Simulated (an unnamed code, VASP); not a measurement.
# Cross-check of MoSeS between VASP and the unnamed code, part 2 of 2

Aim: how closely do two programs agree when they are given the same cell, functional and k mesh? The cell is taken from a series of runs on this material, whose earlier steps may have relaxed, scaled, displaced or heated it; both programs get it as it stands.

VASP 6.6.1 and the unnamed code.

So far: Starting point; VASP: zone-centre phonons, PBEsol.

### Step 3. The unnamed code: zone-centre phonons, PBEsol

Level of this step: the unnamed code beside VASP: Kohn-Sham DFT, plane waves, PBEsol (unnamed code).

The unnamed code runs on its PAW soft_1 files.

The same cell, functional and mesh now go to the unnamed code, which takes its cutoff from its data sets.

Input file input.yaml:

```yaml
crystal:
  lattice:
    - [3.3632635976, 0.0, 0.0]
    - [-1.6816317988, 2.9126717151, 0.0]
    - [0.0, 0.0, 30.4]
  atoms:
    - { symbol: Mo, position: [0.3333333333, 0.6666666667, 0.3297120774] }
    - { symbol: S, position: [0.6666666667, 0.3333333333, 0.3781670908] }
    - { symbol: Se, position: [0.6666666667, 0.3333333333, 0.2756734632] }
  periodic: [true, true, false]
kpoints:
  mp_grid: { grid: [12, 12, 1] }
hamiltonian:
  xc: pbesol
  pseudopotentials: { kind: paw, paw: { folder: soft_1 }, xc_functional: pbe }
scf:
  occupations: { method: fixed }
output:
  eigenvalues: true
phonons:
  method: dfpt
```

Command:

```console
$ dft run input.yaml --threads 4 --pin off --max-ram 16384MiB --backend cpu --events-out ev --progress --plain --runs-dir out
```

Numbers of over 12 decimals in the logs are rounded to 6 here.

Log:

```text
Engine: dft, aarch64-unknown-linux-gnu
Pseudopotentials: kind: paw
Pseudopotential: Mo, paw, valence charge 14, recommended cutoff 420 eV (normal), soft_1/Mo.paw
Pseudopotential: S, paw, valence charge 6, recommended cutoff 420 eV (normal), soft_1/S.paw
Pseudopotential: Se, paw, valence charge 16, recommended cutoff 420 eV (normal), soft_1/Se.paw
Functional definition: PBEsol
  exchange = pbesol_x
  correlation = pbesol_c
Crystal: 3 atoms, lattice volume = 297.801 Å³
Basis set: ecut = 420 eV, 5885 PW (Γ), exchange–correlation on 48×48×432 points (8 copies of the dense FFT grid, shifted against one another)
Bands: 22, of which v1, the nominal top of the filled ones, is band 18 counted from 1 (17 counted from 0)
Symmetry: 6 space group operations
k-points: 43 of 144 (irreducible under 2 space group operations, time reversal used)
Non-local potential: Mo, projectors of the file, l = 0: 3, l = 1: 2, l = 2: 2, l = 3: 1
Non-local potential: S, projectors of the file, l = 0: 2, l = 1: 2, l = 2: 1
Non-local potential: Se, projectors of the file, l = 0: 2, l = 1: 2, l = 2: 3, l = 3: 1
PAW form: soft (Blöchl's): semilocal exchange-correlation on the pseudo side does not see the compensation charge
PAW frozen core: Mo, regenerated for the run's functional, and the local potential with it (the file was generated under x = pbe(κ = 0.804, μ = 0.219515), c = pbe(β = 0.066725))
PAW frozen core: S, regenerated for the run's functional, and the local potential with it (the file was generated under x = pbe(κ = 0.804, μ = 0.219515), c = pbe(β = 0.066725))
PAW frozen core: Se, regenerated for the run's functional, and the local potential with it (the file was generated under x = pbe(κ = 0.804, μ = 0.219515), c = pbe(β = 0.066725))
PAW one-centre angular grid: Mo, 590 points (default); XC on 64 Gauss nodes
PAW one-centre angular grid: S, 110 points (default); XC on 64 Gauss nodes
PAW one-centre angular grid: Se, 590 points (default); XC on 64 Gauss nodes
Initial density: superposition of atomic densities (neutral atoms: chi_scale 0, normalization atom)
Initial wavefunctions: pseudopotential atomic-orbital guess
Functional: x = pbesol(κ = 0.804, μ = 0.123457), c = pbesol(β = 0.046)
SCF iter   1: F=—  HF=-11210.323428 eV  |F-HF|=—  |Δ(HF+E_count)|=         —  Δρ=3.66e-2  dr2=6.52e0  ethr=3.10e-3  ⟨swp⟩=7.9  Hψ=5623  notcnv=0  defer=77
preconditioner: auto → Resta (q_TF=auto, 1.918 Å⁻¹)  ε∞=2.2  [insulator: Δε(μ)=0.976 eV  Ē_g=8.446 eV  n_scr=18 (ndim 8)  ℏωp=9.1 eV  f_vac=0.766  ε∞_Penn≈2.2  vacuum switching on, ρ_ref=5.2e-3 e/Å³]
SCF iter   2: F=—  HF=-11209.975281 eV  |F-HF|=—  |Δ(HF+E_count)|=   3.48e-1  Δρ=3.14e-2  dr2=8.35e0  ethr=3.10e-3  ⟨swp⟩=5.0  Hψ=3067  notcnv=0  defer=77
SCF iter   3: F=—  HF=-11208.953882 eV  |F-HF|=—  |Δ(HF+E_count)|=    1.02e0  Δρ=1.05e-2  dr2=3.23e-1  ethr=3.10e-3  ⟨swp⟩=4.4  Hψ=2466  notcnv=0  defer=74
SCF iter   4: F=—  HF=-11208.902839 eV  |F-HF|=—  |Δ(HF+E_count)|=   5.10e-2  Δρ=3.38e-3  dr2=2.05e-1  ethr=8.96e-4  ⟨swp⟩=3.8  Hψ=2007  notcnv=0  defer=78
SCF iter   5: F=—  HF=-11208.887470 eV  |F-HF|=—  |Δ(HF+E_count)|=   1.54e-2  Δρ=1.96e-3  dr2=2.75e-2  ethr=5.70e-4  ⟨swp⟩=2.8  Hψ=1332  notcnv=0  defer=83
SCF iter   6: F=—  HF=-11208.885332 eV  |F-HF|=—  |Δ(HF+E_count)|=   2.14e-3  Δρ=5.54e-4  dr2=1.87e-3  ethr=7.64e-5  ⟨swp⟩=3.6  Hψ=1881  notcnv=0  defer=86
SCF iter   7: F=—  HF=-11208.885256 eV  |F-HF|=—  |Δ(HF+E_count)|=   7.51e-5  Δρ=1.59e-4  dr2=2.43e-4  ethr=5.19e-6  ⟨swp⟩=3.1  Hψ=2109  notcnv=0  defer=86
SCF iter   8: F=—  HF=-11208.885232 eV  |F-HF|=—  |Δ(HF+E_count)|=   2.40e-5  Δρ=5.96e-5  dr2=1.53e-5  ethr=6.74e-7  ⟨swp⟩=3.9  Hψ=2139  notcnv=0  defer=85
SCF iter   9: F=—  HF=-11208.885240 eV  |F-HF|=—  |Δ(HF+E_count)|=   7.18e-6  Δρ=1.75e-5  dr2=2.02e-6  ethr=4.26e-8  ⟨swp⟩=3.5  Hψ=1939  notcnv=0  defer=84
SCF iter  10: F=—  HF=-11208.885234 eV  |F-HF|=—  |Δ(HF+E_count)|=   5.50e-6  Δρ=3.83e-6  dr2=5.80e-8  ethr=5.62e-9  ⟨swp⟩=3.2  Hψ=1724  notcnv=0  defer=82
SCF iter  11: F=—  HF=-11208.885234 eV  |F-HF|=—  |Δ(HF+E_count)|=   4.86e-8  Δρ=1.09e-6  dr2=3.01e-9  ethr=1.61e-10  ⟨swp⟩=3.4  Hψ=1945  notcnv=0  defer=80
SCF iter  12: F=—  HF=-11208.885234 eV  |F-HF|=—  |Δ(HF+E_count)|=   5.68e-9  Δρ=3.08e-7  dr2=4.78e-10  ethr=8.37e-12  ⟨swp⟩=3.0  Hψ=2021  notcnv=0  defer=79
SCF iter  13: F=-11208.885234 eV  HF=-11208.885234 eV  |F-HF|=1.91e-10  |Δ(HF+E_count)|=   1.18e-9  Δρ=6.60e-8  dr2=5.04e-11  ethr=1.00e-12  ⟨swp⟩=19.4  Hψ=9522  notcnv=0
SCF 1 converged in 13 iterations: F = -11208.885234 eV  dr2 = 5.04e-11
  greatest PAW one-centre occupation: 1.000 electrons in one spin orbital (limit 2), on the Se atom at site 2 (counted from 0), in its partial waves of l = 2
DFPT response loops at Γ: preconditioner auto → none (the input reference at scf.mixing.eps_inf says where Resta's filter doesn't serve); β = 0.50; Broyden in place of MSR1
SCF converged after 13 iterations
Free energy (F): -11208.885234 eV
Harris-Foulkes:  -11208.885234 eV  (|F-HF|=1.91e-10)
Internal energy: -11208.885234 eV  (E = F + TS)
E sigma→0 (E₀):  -11208.885234 eV
Fermi energy:    -5.446413 eV
--- Per-component energies (eV) ---
  E_band       = -1102.221036
  E_kinetic    = 635.210118
  E_local      = -77504.906567  (includes V_loc(G=0)·N_el)
  E_nonlocal   = -167.876289
  E_hartree    = 38342.537934
  E_xc         = -346.410018
  E_vxc        = -390.273479  (∫ρ·V_xc dr)
  E_paw        = -5832.663036  (= ΣΔE_a)
  E_vpaw       = -359.449913  (= ΣTr[D̂ρ^β])
  E_aug_tail   = -0.000326  (compensation charges beyond the density's cutoff)
  E_ewald      = 33663.943249
  E_core_change = 1.279701  (= ΣΔE_core)
  E_smearing   = -0.000000  (= −TS)
  E_closure    = 0.000000  (closes the sum)
  Σ components = -11208.885234   (vs F -11208.885234, Δ=0.00e0)
--- Band table (eV; the first three rows and the last of 43) ---
  k-point 0: bands = [... 14 lower, -7.3151, -7.3151, -7.2468, -5.4464, -3.2358, -3.2358, -2.8448, -2.8448]
  k-point 1: bands = [... 14 lower, -7.7976, -7.4378, -6.8855, -5.5289, -3.4148, -3.1164, -3.0906, -2.9576]
  k-point 2: bands = [... 14 lower, -8.3353, -7.6751, -6.7691, -5.8292, -3.6994, -3.3498, -3.2864, -2.6936]
  k-point 42: bands = [... 14 lower, -8.7510, -8.5986, -7.1973, -6.3564, -4.0906, -3.4966, -2.8508, -1.6919]
--- Phonons (Γ-DFPT): 6 representative perturbations + reference, on 43 of 144 k-points (Σ response iterations 31) ---
  k mesh reduced under 2 symmetry operations, with k and −k counted as one. Each operation leaves every solved perturbation unchanged. A smaller set is not used because it would not reduce the number of displacements times k-points to solve
  ASR residual: 5.966e-5 → 0.000e0 eV/Å²; symmetrization residual: 1.068e-5 eV/Å²
  ASR residual per site (eV/Å²): 3.03e-5 1.72e-6 5.97e-5
  Γ frequencies (cm⁻¹): 0.00 0.00 0.00 197.31 197.31 286.22 329.23 329.23 418.85
  non-analytic LO–TO correction: not included (Born effective charges unavailable; polar crystals: no LO–TO splitting at Γ)
```

Run time: 71 s. Hardware: 4 threads of Arm Neoverse V1, shared host; peak memory 1.3 GiB.

### Step 4. Differences

Known differences besides the potentials themselves: fixed occupations in the unnamed code, narrow Gaussian smearing in VASP; the unnamed code cuts the interaction across the vacuum, VASP repeats the sheet without a dipole correction; the data sets hold 36 valence electrons in the unnamed code (on its PAW soft_1 files) and 26 in VASP; the cutoff is 420 eV in the unnamed code and 500 eV in VASP; the unnamed code makes its cores anew for this functional, VASP keeps those of its PBE data sets. Total energies have different zeros and are not compared.

Compared:

```
                  quantity  unnamed  VASP  difference
optical mode 1 to 2 (cm⁻¹)   197.3  197.7     -0.18 %
     optical mode 3 (cm⁻¹)   286.2  287.3     -0.37 %
optical mode 4 to 5 (cm⁻¹)   329.2  329.2     +0.00 %
     optical mode 6 (cm⁻¹)   418.9  419.1     -0.05 %
```

Modes are paired by rising frequency, not by their patterns, so a pair may set unlike modes beside each other; they are those without the splitting of longitudinal modes. Where the cell holds vacuum, a pressure given here is an average over it and none of the material.

### Step 5. What came out

```json
{
 "r.m.s. difference of the optical zone-centre modes, each program's sorted by frequency (zone-centre phonons, PBEsol)": "0.48 cm⁻¹"
}
```

In words: The r.m.s. difference of the optical zone-centre modes, each program's sorted by frequency is 0.48 cm⁻¹ (zone-centre phonons, PBEsol). The data sets hold unlike numbers of valence electrons (36 in the unnamed code and 26 in VASP), so part of the differences may come from the potentials. How closely two codes agree says nothing of how well the functional describes the real material.

[Lines on the potential files, build, host, timing and source positions are cut from VASP's logs without a mark.]

[Logs are printed without paths, hosts, clocks, repeated set-up lines and the standing remarks that a program may print on its own settings, such as how far it seeks lower states.]

[Hosts, paths, dates, database ids (printed as entryN), source tags and the programs' standing remarks are cut or masked in the printed files.]

[VASP runs that did not converge can be left out without a line of their own.]
